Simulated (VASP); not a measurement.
OSZICAR of a VASP run on Mg$_{3}$Sb$_{2}$ (a-la2o3):

**OSZICAR**
```
       N       E                     dE             d eps       ncg     rms          rms(c)
DAV:   1     0.500290489793E+02    0.50029E+02   -0.52649E+03   576   0.101E+03
DAV:   2    -0.111251150804E+02   -0.61154E+02   -0.57074E+02   740   0.138E+02
DAV:   3    -0.150992896735E+02   -0.39742E+01   -0.38574E+01   732   0.369E+01
DAV:   4    -0.151751041583E+02   -0.75814E-01   -0.75698E-01   704   0.540E+00
DAV:   5    -0.151762008840E+02   -0.10967E-02   -0.10966E-02   688   0.797E-01    0.445E+00
DAV:   6    -0.147062186286E+02    0.46998E+00   -0.64452E-01   636   0.376E+00    0.276E+00
DAV:   7    -0.146070902052E+02    0.99128E-01   -0.45813E-01   680   0.329E+00    0.104E+00
DAV:   8    -0.146063697612E+02    0.72044E-03   -0.20984E-02   660   0.919E-01    0.470E-02
DAV:   9    -0.146063701680E+02   -0.40682E-06   -0.60108E-04   676   0.185E-01    0.296E-02
DAV:  10    -0.146064237231E+02   -0.53555E-04   -0.98004E-05   660   0.656E-02    0.118E-02
DAV:  11    -0.146064333224E+02   -0.95993E-05   -0.16396E-05   656   0.262E-02    0.578E-03
DAV:  12    -0.146064341750E+02   -0.85267E-06   -0.31271E-06   692   0.102E-02    0.235E-03
DAV:  13    -0.146064343216E+02   -0.14654E-06   -0.46259E-07   632   0.409E-03    0.411E-04
DAV:  14    -0.146064342890E+02    0.32564E-07   -0.41086E-08   468   0.130E-03
   1 F= -.16061263E+02 E0= -.16061263E+02  d E =0.000000E+00
```

Question: Which electronic solver shows in the log?

Answer: It is blocked Davidson (ALGO = Normal, or the opening steps of other solvers). The INCAR had ALGO = Normal.

Question: Can the final energy be trusted as converged?

Answer: The calculation finished and met its thresholds. It stopped with EDIFF = 1E-7, NELM = 100 (PBE GGA with D4 dispersion, plane waves, VASP's PBE PAW potentials (set 64)).

The compound is Mg3Sb2 in the a-la2o3 structure. It was relaxed first.
